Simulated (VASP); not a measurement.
All values below come from vdW-DF2, VASP's PBE PAW potentials (set 64) (plane waves; VASP).

A VASP calculation is set up with these files.

KPOINTS:
```
k-points along high-symmetry lines
15
Line-mode
Reciprocal
  0.000000   0.000000   0.000000 ! GAMMA
  0.500000   0.000000   0.500000 ! X

  0.500000   0.000000   0.500000 ! X
  0.625000   0.250000   0.625000 ! U

  0.375000   0.375000   0.750000 ! K
  0.000000   0.000000   0.000000 ! GAMMA

  0.000000   0.000000   0.000000 ! GAMMA
  0.500000   0.500000   0.500000 ! L

  0.500000   0.500000   0.500000 ! L
  0.500000   0.250000   0.750000 ! W

  0.500000   0.250000   0.750000 ! W
  0.500000   0.000000   0.500000 ! X
```

**INCAR**
```
SYSTEM = Ag
PREC = Accurate
ENCUT = 520
EDIFF = 1E-7
NELM = 100
ALGO = Normal
LREAL = .FALSE.
LASPH = .TRUE.
ISMEAR = 0
SIGMA = 0.05
GGA = ML
ZAB_VDW = -1.8867
LUSE_VDW = .TRUE.
AGGAC = 0.0
LMAXMIX = 4
LWAVE = .FALSE.
LCHARG = .FALSE.
LORBIT = 11
ICHARG = 11
```

POSCAR:
```
Ag
1
    0.0000000000     2.1556457279     2.1556457279
    2.1556457279     0.0000000000     2.1556457279
    2.1556457279     2.1556457279     0.0000000000
Ag
1
Direct
  0.0000000000   0.0000000000   0.0000000000
```

POTCAR, in this order: Ag (PBE.64 set). Program: vasp_std. Read from the step before: CHGCAR.

Output

File OUTCAR:
```
 ion  position               nearest neighbor table
   1  0.000  0.000  0.000-
  LATTYP: Found a face centered cubic cell.
 ALAT       =     4.3112914558
 Subroutine PRICEL returns:
 Original cell was already a primitive cell.
 Subroutine GETGRP returns: Found 48 space group operations
The static configuration has the point symmetry O_h .
The dynamic configuration has the point symmetry O_h .
 Subroutine INISYM returns: Found 48 space group operations
   k-points           NKPTS =     90   k-points in BZ     NKDIM =     90   number of bands    NBANDS=      9
   number of dos      NEDOS =    301   number of ions     NIONS =      1
   total plane-waves  NPLWV =  13824
   dimension x,y,z NGX =    24 NGY =   24 NGZ =   24
   dimension x,y,z NGXF=    48 NGYF=   48 NGZF=   48
   ions per type =               1
   PREC   = accura    normal or accurate (medium, high low for compatibility)
   ISTART =      0    job   : 0-new  1-cont  2-samecut
   ICHARG =     11    charge: 1-file 2-atom 10-const
   ISPIN  =      1    spin polarized calculation?
   LNONCOLLINEAR =      F non collinear calculations
   LSORBIT =      F    spin-orbit coupling
   INIWAV =      1    electr: 0-lowe 1-rand  2-diag
   ENCUT  =  520.0 eV  38.22 Ry    6.18 a.u.   5.67  5.67  5.67*2*pi/ulx,y,z
   NELM   =    100;   NELMIN=  2; NELMDL= -5     # of ELM steps
...
```

### OSZICAR
```
       N       E                     dE             d eps       ncg     rms          rms(c)
DAV:   1     0.507216122822E+02    0.50722E+02   -0.56745E+03  1645   0.107E+03
DAV:   2     0.499460692413E+00   -0.50222E+02   -0.47910E+02  1652   0.208E+02
DAV:   3     0.108223815204E+00   -0.39124E+00   -0.39108E+00  1951   0.223E+01
DAV:   4     0.107420466766E+00   -0.80335E-03   -0.80334E-03  1894   0.958E-01
DAV:   5     0.107413380032E+00   -0.70867E-05   -0.70875E-05  1919   0.806E-02
DAV:   6     0.107413294828E+00   -0.85203E-07   -0.84421E-07  1900   0.737E-03
   1 F= 0.10741329E+00 E0= 0.10741330E+00  d E =-.597433E-08
```

File OUTCAR:
```
 val. band max:        7.5890364444   @ k =   0.2946   0.2946   0.5893

 cond. band min:       7.9290601475   @ k =   0.5000   0.4107   0.5893



 k-point     1 :       0.0000    0.0000    0.0000
  band No.  band energies     occupation
      1      -0.0773      2.00000
      2       2.1114      2.00000
      3       2.1114      2.00000
      4       2.1114      2.00000
      5       2.8709      2.00000
      6       2.8709      2.00000
      7      22.5132      0.00000
      8      24.6937      0.00000
      9      24.6937      0.00000

 k-point     2 :       0.0357    0.0000    0.0357
  band No.  band energies     occupation
      1      -0.0302      2.00000
      2       2.0964      2.00000
      3       2.1264      2.00000
      4       2.1264      2.00000
      5       2.8557      2.00000
      6       2.8778      2.00000
      7      22.5054      0.00000
      8      24.5084      0.00000
      9      24.5228      0.00000

 k-point     3 :       0.0714    0.0000    0.0714
  band No.  band energies     occupation
      1       0.1096      2.00000
      2       2.0523      2.00000
      3       2.1710      2.00000
      4       2.1710      2.00000
      5       2.8125      2.00000
      6       2.8981      2.00000
      7      22.4835      0.00000
      8      23.9967      0.00000
      9      24.0106      0.00000

 k-point     4 :       0.1071    0.0000    0.1071
  band No.  band energies     occupation
      1       0.3358      2.00000
      2       1.9820      2.00000
      3       2.2443      2.00000
      4       2.2443      2.00000
      5       2.7496      2.00000
      6       2.9311      2.00000
      7      22.4523      0.00000
      8      23.2597      0.00000
      9      23.2598      0.00000

 k-point     5 :       0.1429    0.0000    0.1429
  band No.  band energies     occupation
      1       0.6339      2.00000
      2       1.8898      2.00000
      3       2.3446      2.00000
      4       2.3446      2.00000
...
```

The density is held fixed in this step, so its total energy and stress have no physical meaning. Silver is a metal: the space between "val. band max" and "cond. band min" comes from the finite spacing of k-points along the path and is no band gap.

The compound is Ag in the fcc structure. It was relaxed first, which changed the volume by +17 %.
